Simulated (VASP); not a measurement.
Output of a VASP run:

File OSZICAR:
```
       N       E                     dE             d eps       ncg     rms          rms(c)
DAV:   1     0.491395233948E+03    0.49140E+03   -0.36228E+04  2322   0.153E+03
DAV:   2    -0.405949930352E+02   -0.53199E+03   -0.52417E+03  2950   0.316E+02
DAV:   3    -0.810828596831E+02   -0.40488E+02   -0.40247E+02  2707   0.954E+01
DAV:   4    -0.819664355847E+02   -0.88358E+00   -0.88106E+00  3188   0.138E+01
DAV:   5    -0.819778811664E+02   -0.11446E-01   -0.11435E-01  2728   0.169E+00    0.518E+01
DAV:   6    -0.688517536219E+02    0.13126E+02   -0.73660E+01  2444   0.401E+01    0.259E+01
DAV:   7    -0.687117855030E+02    0.13997E+00   -0.61298E+00  2700   0.120E+01    0.251E+01
DAV:   8    -0.686710995651E+02    0.40686E-01   -0.34402E-01  2929   0.318E+00    0.133E+01
DAV:   9    -0.686466976146E+02    0.24402E-01   -0.24014E-01  2732   0.223E+00    0.204E+00
DAV:  10    -0.686409946885E+02    0.57029E-02   -0.29891E-02  2697   0.859E-01    0.317E+00
DAV:  11    -0.686408922470E+02    0.10244E-03   -0.35256E-03  2772   0.273E-01    0.817E-01
DAV:  12    -0.686409098559E+02   -0.17609E-04   -0.23308E-04  2817   0.793E-02    0.426E-01
DAV:  13    -0.686407986831E+02    0.11117E-03   -0.22454E-04  2732   0.738E-02    0.717E-02
DAV:  14    -0.686407927802E+02    0.59029E-05   -0.43165E-05  2705   0.269E-02    0.110E-01
DAV:  15    -0.686407910289E+02    0.17513E-05   -0.44390E-06  2892   0.106E-02    0.854E-02
DAV:  16    -0.686407907085E+02    0.32043E-06   -0.19735E-06  2633   0.701E-03    0.563E-02
DAV:  17    -0.686407910460E+02   -0.33751E-06   -0.14166E-07  1412   0.209E-03    0.467E-02
DAV:  18    -0.686407914867E+02   -0.44077E-06   -0.13006E-07  1404   0.191E-03    0.264E-02
DAV:  19    -0.686407918108E+02   -0.32405E-06   -0.16372E-07  1404   0.186E-03    0.877E-03
DAV:  20    -0.686407918531E+02   -0.42324E-07   -0.26737E-08  1404   0.783E-04
   1 F= -.68640792E+02 E0= -.68640792E+02  d E =0.000000E+00
```

OUTCAR:
```
------------------------ aborting loop because EDIFF is reached ----------------------------------------
  FORCE on cell =-STRESS in cart. coord.  units (eV):
  Direction    XX          YY          ZZ          XY          YZ          ZX
  --------------------------------------------------------------------------------------
  Total        0.0665185      0.0074885     -0.1615718      0.0000000      0.0000000      0.0000000
  in kB        0.6163648      0.0693885     -1.4971344      0.0000000      0.0000000      0.0000000
  external PRESSURE =      -0.2704604 kB  Pullay stress =       0.0000000 kB
  volume of cell :      172.91
      direct lattice vectors                 reciprocal lattice vectors
     4.763412489  0.000000000  0.000000000     0.209933530  0.000000000  0.000000000
     0.000000000  4.867157065  0.000000000     0.000000000  0.205458749  0.000000000
     0.000000000  0.000000000  7.457989357     0.000000000  0.000000000  0.134084396
 POSITION                                       TOTAL-FORCE (eV/Angst)
 -----------------------------------------------------------------------------------
      3.48534      2.52132      2.80875         0.000785     -0.000022     -0.009387
      3.65977      2.34584      6.53774        -0.000785      0.000022     -0.009387
      1.10364      4.77942      4.64924         0.000785      0.000022      0.009387
      1.27807      0.08774      0.92025        -0.000785     -0.000022      0.009387
      2.43947      0.65287      6.96128        -0.016148      0.008049      0.001052
      4.70564      4.21429      3.23228         0.016148     -0.008049      0.001052
      0.05777      1.78071      0.49671        -0.016148     -0.008049     -0.001052
      2.32394      3.08645      4.22571         0.016148      0.008049     -0.001052
      1.89822      1.16139      2.38604        -0.009569      0.003566     -0.013766
      0.48348      3.70577      6.11503         0.009569     -0.003566     -0.013766
      4.27993      1.27219      5.07195        -0.009569     -0.003566      0.013766
      2.86519      3.59497      1.34296         0.009569      0.003566      0.013766
 -----------------------------------------------------------------------------------
    total drift:                               -0.000001      0.000000     -0.000000
  FREE ENERGIE OF THE ION-ELECTRON SYSTEM (eV)
  ---------------------------------------------------
  free  energy   TOTEN  =       -68.6407918531 eV

  energy  without entropy=      -68.6407918531  energy(sigma->0) =      -68.64079185

 total charge

# of ion       s       p       d       tot
------------------------------------------
    1        1.470   1.427   0.244   3.142
    2        1.470   1.427   0.244   3.142
    3        1.470   1.427   0.244   3.142
    4        1.470   1.427   0.244   3.142
    5        1.578   3.430   0.000   5.008
    6        1.578   3.430   0.000   5.008
    7        1.578   3.430   0.000   5.008
    8        1.578   3.430   0.000   5.008
    9        1.578   3.432   0.000   5.010
   10        1.578   3.432   0.000   5.010
   11        1.578   3.432   0.000   5.010
   12        1.578   3.432   0.000   5.010
--------------------------------------------------
tot         18.505  33.156   0.978  52.639

 Electric field gradients after diagonalization (V/A^2)
 (convention: |V_zz| > |V_xx| > |V_yy|)
----------------------------------------------------------------------
 ion       V_xx      V_yy      V_zz     asymmetry (V_yy - V_xx)/ V_zz
----------------------------------------------------------------------
   1     262.799   133.179  -395.978       0.327
   2     262.799   133.179  -395.978       0.327
   3     262.799   133.179  -395.978       0.327
   4     262.799   133.179  -395.978       0.327
   5     -88.261   -30.147   118.408       0.491
   6     -88.261   -30.147   118.408       0.491
   7     -88.261   -30.147   118.408       0.491
   8     -88.261   -30.147   118.408       0.491
   9     -90.860   -26.741   117.602       0.545
  10     -90.860   -26.741   117.602       0.545
  11     -90.860   -26.741   117.602       0.545
  12     -90.860   -26.741   117.602       0.545
```
(Selected blocks of OUTCAR.)

**POSCAR**
```
TeO2
1
    4.7634124889     0.0000000000     0.0000000000
    0.0000000000     4.8671570654     0.0000000000
    0.0000000000     0.0000000000     7.4579893570
Te O
4 8
Direct
  0.7316907314   0.5180262700   0.3766090782
  0.7683092686   0.4819737300   0.8766090782
  0.2316907314   0.9819737300   0.6233909218
  0.2683092686   0.0180262700   0.1233909218
  0.5121275821   0.1341382064   0.9333986721
  0.9878724179   0.8658617936   0.4333986721
  0.0121275821   0.3658617936   0.0666013279
  0.4878724179   0.6341382064   0.5666013279
  0.3985003144   0.2386173472   0.3199304360
  0.1014996856   0.7613826528   0.8199304360
  0.8985003144   0.2613826528   0.6800695640
  0.6014996856   0.7386173472   0.1800695640
```

Q: Reconstruct the remaining input files.

A: This is not unique; one that fits is the input of the run itself, PBEsol GGA, plane waves, VASP's PBE PAW potentials (set 64).

**INCAR**
```
# general
SYSTEM  = TeO2
PREC    = Accurate
ENCUT   = 520
LREAL   = F   # projection in real space or not
LASPH   = T

# electronic loop
EDIFF   = 1E-7   # SCF stop (eV)
NELM    = 100
ALGO    = Normal
LMAXMIX = 4

# smearing
ISMEAR  = -5   # tetrahedra, Bloechl

# functional
GGA     = PS

# ions
ISIF    = 2   # forces and stress, cell fixed

# output
LWAVE   = F
LCHARG  = T
LORBIT  = 11
NEDOS   = 601

# other
LEFG    = T
```

**KPOINTS**
```
K-points
0
Gamma
5 5 4
0 0 0
```

POTCAR, in this order: Te O (PBE.64 set). Program: vasp_std.

The structure comes from a computed database's TeO2 entry (P2_12_12_1); how it stands against other phases isn't given here. It was relaxed first.
